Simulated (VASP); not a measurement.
# RbZn3CdP3 (a cell with a defect) in VASP: a series of runs, part 2 of 2

VASP 6.6.1. Earlier steps stand in the parts before.

### 4 Single point, PBE

INCAR

```
  PREC = Accurate
  ENCUT = 520
  EDIFF = 1E-7
  ISMEAR = 1
  SIGMA = 0.121
  LREAL = F
  LASPH = T
  NELM = 60
  ALGO = Fast
  ISIF = 2
  LWAVE = F
  LCHARG = T
  GGA = PE
  LELF = T
  LVHAR = T
  NBANDS = 46
```

KPOINTS

```
Automatic mesh
0
Gamma
  4 4 2
```

POSCAR

```
RbZn3CdP3
1.0
    4.1352310000      0.0018990000      0.0412540000
    0.0018990000      4.1566360000     -0.0050840000
    0.1023300000     -0.0126100000     10.3926870000
Rb Zn Cd P
1 3 1 3
Direct
    1.1004151378      0.9775363222      0.5131131409
    0.0173465549      0.5415473821      0.1760733882
    0.9151261070      0.4858533988      0.8393776765
    0.4512965169      1.0003654713      0.8481477477
    0.5028531996      1.0002914795      0.1381833953
    0.4973171266      0.5072500218      0.2977087194
    0.4553828513      0.5118571161      0.7288253671
    0.9614352636     -0.1014769803      0.9949164293
```

Potentials or basis: VASP PAW PBE potentials, release 64 (Rb_sv, Zn, Cd, P).

Launch:

```console
$ cat potpaw_PBE.64/Rb_sv/POTCAR potpaw_PBE.64/Zn/POTCAR potpaw_PBE.64/Cd/POTCAR potpaw_PBE.64/P/POTCAR > POTCAR
$ mpirun -np 1 vasp_std > vasp.out
```

OUTCAR:

```text
PREC = Accurate
   ENCUT = 520
   EDIFF = 1E-7
   ISMEAR = 1
   LREAL = F
   LASPH = T
   NELM = 60
   ISIF = 2
   GGA = PE

 ion  position               nearest neighbor table
   1  0.100  0.978  0.513-   7 3.33   6 3.37   7 3.50   6 3.53   4 3.80   6 3.91   7 3.96   2 3.96
                             3 4.02   6 4.04   3 4.05   7 4.10   5 4.21   2 4.24   4 4.36   5 4.66
   2  0.017  0.542  0.176-   6 2.38   8 2.41   6 2.48   5 2.79   5 2.89   5 3.03   5 3.13   1 3.96
                             1 4.24
   3  0.915  0.486  0.839-   7 2.24   8 2.36   7 2.49   4 2.79   4 2.87   8 2.94   4 3.00   1 4.02
                             1 4.05
   4  0.451  0.000  0.848-   7 2.38   7 2.46   8 2.55   8 2.66   3 2.79   3 2.87   3 3.00   5 3.03
                             1 3.80   1 4.36
   5  0.503  0.000  0.138-   8 2.42   6 2.64   6 2.68   8 2.75   2 2.79   2 2.89   4 3.03   2 3.03
                             2 3.13   1 4.21   1 4.66
   6  0.497  0.507  0.298-   2 2.38   2 2.48   5 2.64   5 2.68   1 3.37   1 3.53   1 3.91   1 4.04

   7  0.455  0.512  0.729-   3 2.24   4 2.38   4 2.46   3 2.49   1 3.33   1 3.50   1 3.96   1 4.10

   8  0.961  0.899  0.995-   3 2.36   2 2.41   5 2.42   4 2.55   4 2.66   5 2.75   3 2.94

  LATTYP: Found a triclinic cell.
 ALAT       =    11.1093053851
[... 207 lines left out ...]
      3      -8.8352      2.00000
      4      -8.4553      2.00000
      5      -8.4208      2.00000
      6      -7.8382      2.00000
[... 969 lines left out ...]
     45       9.3983      0.00000
     46       9.6950      0.00000

------------------------ aborting loop because EDIFF is reached ----------------------------------------

  FORCE on cell =-STRESS in cart. coord.  units (eV):
  Direction    XX          YY          ZZ          XY          YZ          ZX
  --------------------------------------------------------------------------------------
  -------------------------------------------------------------------------------------
  Total        4.1849451      3.2690021      3.0759402     -0.4445746      0.8078654     -0.3649757
  in kB       37.5382595     29.3224040     27.5906703     -3.9877597      7.2464179     -3.2737715
  external PRESSURE =      31.4837779 kB  Pullay stress =       0.0000000 kB

 VOLUME and BASIS-vectors are now :
 -----------------------------------------------------------------------------
  energy-cutoff  :      520.00
  volume of cell :      178.62
      direct lattice vectors                 reciprocal lattice vectors
     4.135231000  0.001899000  0.041254000     0.241848269 -0.000113404 -0.002381460
     0.001899000  4.156636000 -0.005084000    -0.000113403  0.240579571  0.000293025
     0.102330000 -0.012610000 10.392687000    -0.000960078  0.000118139  0.096231103

 POSITION                                       TOTAL-FORCE (eV/Angst)
 -----------------------------------------------------------------------------------
      0.46960      4.05698      5.33180        -0.271301      0.138096     -0.146378
      0.09078      2.24883      1.82784        -0.375181     -0.395832      0.470198
      3.87107      2.01067      8.75867         1.099767     -0.271430      0.427301
      1.95301     -0.00832      8.83315        -0.196674      0.236447      0.153674
      2.09355      0.00042      1.45684        -0.760249      0.892799      0.971686
      2.08795      2.10564      3.11193         0.268610     -0.423945     -0.301467
      1.95867      2.11928      7.59064        -0.701233     -0.521827     -0.631935
      4.07927      3.72411     10.37495         0.936261      0.345690     -0.943078
 -----------------------------------------------------------------------------------
    total drift:                                0.001334     -0.001521     -0.000394

  FREE ENERGIE OF THE ION-ELECTRON SYSTEM (eV)
  ---------------------------------------------------
  free  energy   TOTEN  =       -22.5391187211 eV

  energy  without entropy=      -22.5394962287  energy(sigma->0) =      -22.53924456
```

OSZICAR:

```text
N       E                     dE             d eps       ncg     rms          rms(c)
DAV:   1     0.576033284696E+03    0.57603E+03   -0.32405E+04  1840   0.172E+03
DAV:   2     0.396166160320E+02   -0.53642E+03   -0.51637E+03  1840   0.417E+02
DAV:   3    -0.218759131094E+02   -0.61493E+02   -0.60627E+02  2090   0.141E+02
[... 15 lines left out ...]
RMM:  19    -0.225391180493E+02   -0.60678E-06   -0.50115E-06  2877   0.639E-03    0.819E-04
RMM:  20    -0.225391183542E+02   -0.30488E-06   -0.26131E-06  2338   0.466E-03    0.987E-04
RMM:  21    -0.225391185482E+02   -0.19402E-06   -0.16543E-06  2217   0.371E-03    0.966E-04
RMM:  22    -0.225391186498E+02   -0.10151E-06   -0.95146E-07  1902   0.286E-03    0.114E-03
RMM:  23    -0.225391187211E+02   -0.71365E-07   -0.68979E-07  1720   0.238E-03
   1 F= -.22539119E+02 E0= -.22539245E+02  d E =0.377508E-03
```

stdout:

```text
[... 36 lines left out ...]
 num prob  num prob  num prob  num prob  num prob  num prob  num prob  num prob  num prob  num prob  num prob  num prob  num prob  num prob  num prob  num prob  num prob  num prob  num prob  num prob  num prob  num prob  num prob  num prob  num prob  num prob  num prob  num prob  num prob RMM:  23    -0.225391187211E+02   -0.71365E-07   -0.68979E-07  1720   0.238E-03
```

Run time: 2.2 min. Hardware: 1 thread of Intel Xeon 6975P-C (Granite Rapids), shared host; peak memory 0.37 GiB.

What came out:

```yaml
Free_energy: -22.5391 eV
Pressure: 3.1 GPa
Largest_force: 1.523 eV/Å
Band_gap_on_the_k_mesh: 0.89 eV, indirect (least direct gap 0.95 eV)
```

Forces in eV/Å, atoms in the order of the input:
```
Rb  -0.271  0.138 -0.146
Zn  -0.375 -0.396  0.470
Zn   1.100 -0.271  0.427
Zn  -0.197  0.236  0.154
Cd  -0.760  0.893  0.972
P    0.269 -0.424 -0.301
P   -0.701 -0.522 -0.632
P    0.936  0.346 -0.943
```

Stress tensor (GPa, compression positive):
```
 3.75 -0.40 -0.33
-0.40  2.93  0.72
-0.33  0.72  2.76
```
